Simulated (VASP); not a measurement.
```yaml
crystal:
  lattice:
    - [1.34977, -2.34836, 0.00000]
    - [1.34977, 2.34836, 0.00000]
    - [0.00000, 0.00000, 4.44950]
  atoms:
    - { symbol: Re, position: [0.33333, 0.66667, 0.25000] }
    - { symbol: Re, position: [0.68292, 0.34958, 0.75000] }
```

The base run (VASP): PBE GGA, plane waves, VASP's PBE PAW potentials (set 64). Numerical set-up: 400 eV cut-off, 14×14×8 Γ-centred mesh, first-order Methfessel-Paxton smearing of 0.10 eV, potentials Re.

One setting is varied; ΔE counts from the base run. The base run took about 70 core-seconds. Costs are core time on shared hosts, one run each; read them as rough ratios.

```json
[
 {"setting": "AMIX = 1.0, BMIX = 1.0, IMIX = 4", "cost over the base run": "within a factor of 2", "electronic steps": "12", "ΔE (meV/atom)": "0.0"},
 {"setting": "AMIX = 0.6, BMIX = 3.0, IMIX = 4", "cost over the base run": "within a factor of 2", "electronic steps": "13", "ΔE (meV/atom)": "0.0"},
 {"setting": "AMIX = 0.05, BMIX = 0.0001, IMIX = 4", "cost over the base run": "within a factor of 2", "electronic steps": "15", "ΔE (meV/atom)": "0.0"},
 {"setting": "base run", "cost over the base run": "reference", "electronic steps": "11", "ΔE (meV/atom)": "0.0"},
 {"setting": "AMIX = 0.1, BMIX = 0.0001, IMIX = 1", "cost over the base run": "about 3 times", "electronic steps": "53", "ΔE (meV/atom)": "0.0"},
 {"setting": "AMIX = 0.2, BMIX = 3.0, IMIX = 1", "cost over the base run": "about 3 times", "electronic steps": "45", "ΔE (meV/atom)": "0.0"}
]
```

Left out are runs that failed, have no time on record or changed the cell.

The compound is Re in the hcp structure. The cell was not relaxed at this level, it is distorted from the ideal structure.
